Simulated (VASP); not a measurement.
# MgCd2Te3 (P-3m1) in VASP: notebook

The runs below take MgCd2Te3 through relaxation of cell and atoms, with PBE.

Everything below comes from runs of VASP 6.6.1. Logs are shortened: lines on timing, memory, paths and dates and some standing lists are left out, and cuts for length are marked.

### Step 1. The crystal as given

Symmetry: P-3m1, No. 164, trigonal system. Conventional cell: a = 4.220 Å, b = 4.220 Å, c = 10.340 Å, α = 90.00°, β = 90.00°, γ = 120.00°. Around Mg (site symmetry -3m) lie 6 Te at 2.98 Å. Cd (site symmetry 3m) has 6 Te at 2.98 Å as nearest neighbours. Te (site symmetry 3m) is surrounded by 3 Cd at 2.98 Å and 3 Mg at 2.98 Å. Te (site symmetry -3m) is surrounded by 6 Cd at 2.98 Å.

The cell was built by a generator and needn't be a form met in nature.

### Step 2. Relaxation of cell and atoms, PBE

The input, INCAR:

```
SYSTEM = MgCd2Te3
PREC = Normal ; ENCUT = 520
EDIFF = 1E-4 ; ISMEAR = 0
SIGMA = 0.15 ; LREAL = .FALSE.
LASPH = .TRUE. ; NELM = 60
ALGO = Fast ; ISIF = 3
LWAVE = .FALSE. ; LCHARG = .FALSE.
GGA = PE ; IBRION = 2
NSW = 24 ; EDIFFG = -0.08
```

The input, KPOINTS:

```
regular mesh
0
G
  4 4 2
  0 0 0
```

The input, POSCAR:

```
MgCd2Te3
1.0
    4.2200000000      0.0000000000      0.0000000000
   -2.1100000000      3.6546272000      0.0000000000
    0.0000000000      0.0000000000     10.3400000000
Mg Cd Te
1 2 3
Direct
    0.0000000000      0.0000000000      0.0000000000
    0.6666666700      0.3333333300      0.6667000000
    0.3333333300      0.6666666700      0.3333000000
    0.3333333300      0.6666666700      0.8333000000
    0.6666666700      0.3333333300      0.1667000000
    0.0000000000      0.0000000000      0.5000000000
```

Potentials or basis: VASP PAW PBE potentials, release 64 (Mg, Cd, Te).

Run with:

```
cat potpaw_PBE.64/Mg/POTCAR potpaw_PBE.64/Cd/POTCAR potpaw_PBE.64/Te/POTCAR > POTCAR
mpirun -np 1 vasp_std > vasp.out
```

OUTCAR:

```text
SYSTEM = MgCd2Te3
   PREC = Normal
   ENCUT = 520
   EDIFF = 1E-4
   ISMEAR = 0
   LREAL = .FALSE.
   LASPH = .TRUE.
   NELM = 60
   ISIF = 3
   GGA = PE
   IBRION = 2
   NSW = 24
   EDIFFG = -0.08

 ion  position               nearest neighbor table
   1  0.000  0.000  0.000-   4 2.98   5 2.98   4 2.98   5 2.98   5 2.98   4 2.98
   2  0.667  0.333  0.667-   4 2.98   4 2.98   4 2.98   6 2.98   6 2.98   6 2.98
   3  0.333  0.667  0.333-   5 2.98   5 2.98   5 2.98   6 2.98   6 2.98   6 2.98
   4  0.333  0.667  0.833-   2 2.98   2 2.98   2 2.98   1 2.98   1 2.98   1 2.98
   5  0.667  0.333  0.167-   3 2.98   3 2.98   3 2.98   1 2.98   1 2.98   1 2.98
   6  0.000  0.000  0.500-   2 2.98   3 2.98   3 2.98   2 2.98   2 2.98   3 2.98

  LATTYP: Found a hexagonal cell.
 ALAT       =     4.2200000000
 C/A-ratio  =     2.4502369668

  Lattice vectors:

 A1 = (   4.2200000000,   0.0000000000,   0.0000000000)
 A2 = (  -2.1100000000,   3.6546272000,   0.0000000000)
 A3 = (   0.0000000000,   0.0000000000,  10.3400000000)

Analysis of symmetry for initial positions (statically):
=====================================================================
 Subroutine PRICEL returns:
 Original cell was already a primitive cell.

 Routine SETGRP: Setting up the symmetry group for a
 hexagonal supercell.

 Subroutine GETGRP returns: Found 12 space group operations
 (whereof 12 operations were pure point group operations)
 out of a pool of 24 trial point group operations.

The static configuration has the point symmetry D_3d.

Analysis of symmetry for dynamics (positions and initial velocities):
=====================================================================
 Subroutine PRICEL returns:
 Original cell was already a primitive cell.

 Routine SETGRP: Setting up the symmetry group for a
 hexagonal supercell.

 Subroutine GETGRP returns: Found 12 space group operations
 (whereof 12 operations were pure point group operations)
 out of a pool of 24 trial point group operations.

The dynamic configuration has the point symmetry D_3d.

 Subroutine INISYM returns: Found 12 space group operations
 (whereof 12 operations are pure point group operations),
 and found     1 'primitive' translations

----------------------------------------------------------------------------------------

                                     Primitive cell

  volume of cell :     159.4689

  direct lattice vectors                    reciprocal lattice vectors
     4.220000000  0.000000000  0.000000000     0.236966825  0.136812860  0.000000000
    -2.110000000  3.654627200  0.000000000     0.000000000  0.273625720  0.000000000
     0.000000000  0.000000000 10.340000000     0.000000000  0.000000000  0.096711799

  length of vectors
     4.220000000  4.219999997 10.340000000     0.273625720  0.273625720  0.096711799

  position of ions in fractional coordinates (direct lattice)
     0.000000000  0.000000000  0.000000000
     0.666666670  0.333333330  0.666700000
     0.333333330  0.666666670  0.333300000
     0.333333330  0.666666670  0.833300000
     0.666666670  0.333333330  0.166700000
     0.000000000  0.000000000  0.500000000

  ion indices of the primitive-cell ions
   primitive index   ion index
                 1           1
                 2           2
                 3           3
                 4           4
                 5           5
                 6           6

----------------------------------------------------------------------------------------

 KPOINTS: regular mesh

Automatic generation of k-mesh.
 Grid dimensions read from file:
 generate k-points for:    4    4    2

 Generating k-lattice:

  Cartesian coordinates                     Fractional coordinates (reciprocal lattice)
     0.059241706  0.034203215  0.000000000     0.250000000 -0.000000000  0.000000000
     0.000000000  0.068406430  0.000000000     0.000000000  0.250000000  0.000000000
     0.000000000  0.000000000  0.048355899     0.000000000  0.000000000  0.500000000

  Length of vectors
     0.068406430  0.068406430  0.048355899

  Shift w.r.t. Gamma in fractional coordinates (k-lattice)
     0.000000000  0.000000000  0.000000000

 Subroutine IBZKPT returns following result:
 ===========================================

 Found      8 irreducible k-points:

 Following reciprocal coordinates:
            Coordinates               Weight
  0.000000  0.000000  0.000000      1.000000
  0.250000  0.000000  0.000000      6.000000
  0.500000  0.000000  0.000000      3.000000
  0.250000  0.250000  0.000000      6.000000
  0.000000  0.000000  0.500000      1.000000
  0.250000  0.000000  0.500000      6.000000
  0.500000  0.000000  0.500000      3.000000
  0.250000  0.250000  0.500000      6.000000
   k-points           NKPTS =      8   k-points in BZ     NKDIM =      8   number of bands    NBANDS=     26
   number of dos      NEDOS =    301   number of ions     NIONS =      6
   total plane-waves  NPLWV =  34560
   dimension x,y,z NGX =    24 NGY =   24 NGZ =   60
   dimension x,y,z NGXF=    48 NGYF=   48 NGZF=  120
   ions per type =               1   2   3
   NGX,Y,Z   is equivalent  to a cutoff of   9.45,  9.45,  9.65 a.u.
   NGXF,Y,Z  is equivalent  to a cutoff of  18.91, 18.91, 19.29 a.u.
 SYSTEM =  MgCd2Te3
   PREC   = normal    normal or accurate (medium, high low for compatibility)
   ISTART =      0    job   : 0-new  1-cont  2-samecut
   ICHARG =      2    charge: 1-file 2-atom 10-const
   ISPIN  =      1    spin polarized calculation?
   LNONCOLLINEAR =      F non collinear calculations
   LSORBIT =      F    spin-orbit coupling
   LASPH  =      T    aspherical Exc in radial PAW
   ENCUT  =  520.0 eV  38.22 Ry    6.18 a.u.   7.85  7.85 19.23*2*pi/ulx,y,z
   NELM   =     60;   NELMIN=  2; NELMDL= -5     # of ELM steps
   EDIFF  = 0.1E-03   stopping-criterion for ELM
   LREAL  =      F    real-space projection
   EDIFFG = -.8E-01   stopping-criterion for IOM
   NSW    =     24    number of steps for IOM
   IBRION =      2    ionic relax: 0-MD 1-quasi-New 2-CG
   NFREE  =      1    steps in history (QN), initial steepest desc. (CG)
   ISIF   =      3    stress and relaxation
   ISYM   =      2    0-nonsym 1-usesym 2-fastsym
   POTIM  = 0.5000    time-step for ionic-motion
   TEBEG  =    0.0;   TEEND  =   0.0 temperature during run
   PSTRESS=    0.0 pullay stress
   NELECT =      44.0000    total number of electrons
   NUPDOWN=      -1.0000    fix difference up-down
   EMIN   =  10.00;   EMAX   =-10.00  energy-range for DOS
   EFERMI =   0.00;   METHOD = LEGACY
   ISMEAR =     0;   SIGMA  =   0.15  broadening in eV -4-tet -1-fermi 0-gaus
   EFERMI_NEDOS =   21; number of points for ismear=-14 and -15
   IALGO  =     68    algorithm
   IMIX   =      4    mixing-type and parameters
     AMIX     =   0.40;   BMIX     =  1.00
     AMIX_MAG =   1.60;   BMIX_MAG =  1.00
  volume/ion in A,a.u.               =      26.58       179.36
  Fermi-wavevector in a.u.,A,eV,Ry     =   1.065779  2.014030 15.454643  1.135884
  Thomas-Fermi vector in A             =   2.201341
   LORBIT       =      0    0 simple, 1 ext, 2 COOP (PROOUT), +10 PAW based schemes
   GGA     = PE    functional components
   LHFCALC =     F    Hartree Fock is set to
   AEXX    =    0.0000 exact exchange contribution
   IVDW    =     0    specifies the selected vdW correction
   LEPSILON=     F    determine dielectric tensor
   LRPA    =     F    only Hartree local field effects (RPA)
 conjugate gradient relaxation of ions
 non-spin polarized calculation
 RMM-DIIS sequential band-by-band and
 Gauss-broadening in eV      SIGMA  =   0.15
  energy-cutoff  :      520.00
  volume of cell :      159.47
 maximum number of plane-waves:      4341
   NGX = 15   NGY = 15   NGZ = 39

--------------------------------------- Ionic step        1  -------------------------------------------

 number of electron      44.0000027 magnetization

 Free energy of the ion-electron system (eV)
  ---------------------------------------------------
  ext. energy  EPLUGINS =         0.00000000
  ---------------------------------------------------
  free energy    TOTEN  =       -14.86412141 eV

  energy without entropy =      -14.83875062  energy(sigma->0) =      -14.85143601

------------------------ aborting loop because EDIFF is reached ----------------------------------------

  FORCE on cell =-STRESS in cart. coord.  units (eV):
  Direction    XX          YY          ZZ          XY          YZ          ZX
  --------------------------------------------------------------------------------------
  -------------------------------------------------------------------------------------
  Total        3.7000467      3.7000467      3.3181031      0.0000000      0.0000000      0.0000000
  in kB       37.1742069     37.1742068     33.3368368      0.0000000      0.0000000      0.0000000
  external PRESSURE =      35.8950835 kB  Pullay stress =       0.0000000 kB
[... 225 lines left out ...]
  energy  without entropy=      -14.9641619641  energy(sigma->0) =      -14.97761016

--------------------------------------- Ionic step        7  -------------------------------------------

 number of electron      43.9999979 magnetization

 Free energy of the ion-electron system (eV)
  ---------------------------------------------------
  ext. energy  EPLUGINS =         0.00000000
  ---------------------------------------------------
  free energy    TOTEN  =       -15.00010742 eV

  energy without entropy =      -14.97229435  energy(sigma->0) =      -14.98620089

 E-fermi :   3.9134     XC(G=0):  -9.4068

 val. band max:        3.8572781551   @ k =   0.2500   0.0000   0.5000
 cond. band min:       4.2359545323   @ k =   0.5000   0.0000   0.5000
 fundamental gap:      0.3786763772
 Fermi energy:         3.9133831033

 k-point     1 :       0.0000    0.0000    0.0000
  band No.  band energies     occupation
      1      -7.4800      2.00000
      2      -6.8006      2.00000
      3      -6.6677      2.00000
      4      -4.4619      2.00000
      5      -4.4619      2.00000
      6      -4.3890      2.00000
[... 254 lines left out ...]
  FREE ENERGIE OF THE ION-ELECTRON SYSTEM (eV)
  ---------------------------------------------------
  free  energy   TOTEN  =       -15.0001074185 eV

  energy  without entropy=      -14.9722943548  energy(sigma->0) =      -14.98620089

 reached required accuracy - stopping structural energy minimisation
```

Wall time 52 s (1 thread of Intel Xeon 6975P-C (Granite Rapids), shared host); peak memory 0.21 GiB.

Results:

```
Free energy                            : -15.0001 eV
Relaxed volume                         : 28.39 Å³/atom
Relaxed cell                           : a = 4.329 Å, b = 4.329 Å, c = 10.495 Å, α = 90.00°, β = 90.00°, γ = 120.00°
Space group after relaxing (to 0.05 Å) : P-3m1 (No. 164)
Energy gained by relaxing              : 22.7 meV/atom
Ionic steps                            : 7
Pressure after relaxing                : -0.1 GPa
Largest force after relaxing           : 0.063 eV/Å
Band gap on the k mesh                 : none (metal or under the smearing width)
```

Forces in eV/Å, atoms in the order of the input:
```
Mg   0.000  0.000  0.000
Cd   0.000  0.000  0.063
Cd   0.000  0.000 -0.063
Te   0.000  0.000  0.023
Te   0.000  0.000 -0.023
Te   0.000  0.000  0.000
```

The path:
| step | energy change (eV) | largest force (eV/Å) | pressure (GPa) | volume (Å³) |
| --- | --- | --- | --- | --- |
| 1 | 0.0000 | 0.4254 | 3.59 | 159.47 |
| 2 | -0.1134 | 0.2123 | -1.09 | 173.61 |
| 3 | -0.1213 | 0.2532 | 0.06 | 170.29 |
| 4 | -0.1213 | 0.2462 | -0.04 | 170.78 |
| 5 | -0.1210 | 0.2417 | -0.18 | 171.13 |
| 6 | -0.1269 | 0.1877 | -0.29 | 170.93 |
| 7 | -0.1360 | 0.0629 | -0.10 | 170.34 |

Final structure:
```xyz
6
Lattice="4.3292 0.0000 0.0000 -2.1646 3.7492 0.0000 0.0000 0.0000 10.4947" Properties=species:S:1:pos:R:3 pbc="T T T"
Mg    0.0000    0.0000    0.0000
Cd    2.1646    1.2497    7.0036
Cd    0.0000    2.4995    3.4911
Te    0.0000    2.4995    8.8106
Te    2.1646    1.2497    1.6841
Te    0.0000    0.0000    5.2473
```

Levels at points of the mesh, in eV from the Fermi level:
```
           k point  band 18  band 19  band 20  band 21  band 22  band 23  band 24  band 25  band 26
(0.00, 0.00, 0.00)    -0.33    -0.33    -0.22    -0.07    -0.07     0.75     2.89     2.96     4.52
(0.50, 0.00, 0.00)    -1.86    -1.44    -1.24    -0.87    -0.77    -0.70     2.20     2.48     3.92
(0.00, 0.00, 0.50)    -0.52    -0.20    -0.20    -0.15    -0.15     2.18     2.52     2.83     4.08
(0.50, 0.00, 0.50)    -2.54    -1.66    -1.58    -0.19    -0.13     0.32     0.87     2.88     4.14
```

Caveat: the k mesh is coarse (spacing up to 0.43 Å⁻¹), so the values aren't converged; the relaxation stopped at a loose force limit of 0.08 eV/Å, so its end isn't a converged minimum. The run has no spin-orbit coupling, so splittings on Te are missing.

### Step 3. Relaxation of cell and atoms, PBE

This run uses another cell than the first one, of 27.81 Å³/atom, 1.046 times its volume.

INCAR is that of step 2.

KPOINTS is that of step 2.

The input, POSCAR:

```
MgCd2Te3
1.0
    4.2810800300      0.0000000000      0.0000000000
   -2.1405400200      3.7075240600      0.0000000000
    0.0000000000      0.0000000000     10.5113443000
Mg Cd Te
1 2 3
Direct
    0.0000000000      0.0000000000      0.0000000000
    0.3333333300      0.6666666700      0.6701409800
    0.6666666700      0.3333333300      0.3298590200
    0.0000000000      0.0000000000      0.5000000000
    0.3333333300      0.6666666700      0.1561339900
    0.6666666700      0.3333333300      0.8438660100
```

Potentials or basis: VASP PAW PBE potentials, release 64 (Mg, Cd, Te).

Run with:

```
cat potpaw_PBE.64/Mg/POTCAR potpaw_PBE.64/Cd/POTCAR potpaw_PBE.64/Te/POTCAR > POTCAR
mpirun -np 1 vasp_std > vasp.out
```

Run time: 45 s. Hardware: 1 thread of Intel Xeon 6975P-C (Granite Rapids), shared host; peak memory 0.21 GiB.

The run converged. Its results:

```yaml
Free_energy: -15.0009 eV
Relaxed_volume: 28.29 Å³/atom
Relaxed_cell: a = 4.316 Å, b = 4.316 Å, c = 10.519 Å, α = 90.00°, β = 90.00°, γ = 120.00°
Space_group_after_relaxing_to_0.05_Å: P-3m1 (No. 164)
Energy_gained_by_relaxing: 2.3 meV/atom
Ionic_steps: 7
Pressure_after_relaxing: 0.1 GPa
Largest_force_after_relaxing: 0.065 eV/Å
Band_gap_on_the_k_mesh: none (metal or under the smearing width)
```

Forces in eV/Å, atoms in the order of the input:
```
Mg   0.000  0.000  0.000
Cd   0.000  0.000 -0.013
Cd   0.000  0.000  0.013
Te   0.000  0.000  0.000
Te   0.000  0.000  0.065
Te   0.000  0.000 -0.065
```

Stress tensor (GPa, compression positive):
```
 0.12  0.00  0.00
 0.00  0.12  0.00
 0.00  0.00 -0.04
```

Step by step:
| step | energy change (eV) | largest force (eV/Å) | pressure (GPa) | volume (Å³) |
| --- | --- | --- | --- | --- |
| 1 | 0.0000 | 0.1724 | 0.86 | 166.84 |
| 2 | -0.0105 | 0.1264 | -0.10 | 170.49 |
| 3 | -0.0104 | 0.1230 | -0.19 | 170.64 |
| 4 | -0.0105 | 0.1239 | -0.30 | 170.56 |
| 5 | -0.0124 | 0.0912 | 0.31 | 169.25 |
| 6 | -0.0123 | 0.1008 | 0.14 | 169.52 |
| 7 | -0.0136 | 0.0647 | 0.07 | 169.72 |

Final structure:
```xyz
6
Lattice="4.3162 0.0000 0.0000 -2.1581 3.7380 0.0000 0.0000 0.0000 10.5192" Properties=species:S:1:pos:R:3 pbc="T T T"
Mg    0.0000    0.0000    0.0000
Cd    0.0000    2.4920    7.0507
Cd    2.1581    1.2460    3.4684
Te    0.0000    0.0000    5.2596
Te    0.0000    2.4920    1.6621
Te    2.1581    1.2460    8.8571
```

Levels at points of the mesh, in eV from the Fermi level:
| k point | band 20 | band 21 | band 22 | band 23 | band 24 | band 25 |
| --- | --- | --- | --- | --- | --- | --- |
| (0.00, 0.00, 0.00) | -0.26 | -0.06 | -0.06 | 0.76 | 2.94 | 2.96 |
| (0.50, 0.00, 0.00) | -1.27 | -0.89 | -0.78 | -0.70 | 2.18 | 2.46 |
| (0.00, 0.00, 0.50) | -0.22 | -0.11 | -0.11 | 2.22 | 2.51 | 2.85 |
| (0.50, 0.00, 0.50) | -1.62 | -0.20 | -0.16 | 0.33 | 0.84 | 2.86 |

Caveat: the k mesh is coarse (spacing up to 0.42 Å⁻¹), so the values aren't converged; the relaxation stopped at a loose force limit of 0.08 eV/Å, so its end isn't a converged minimum. Spin-orbit coupling is left out, which matters for the levels of Te.

[end of part 1 of 2]
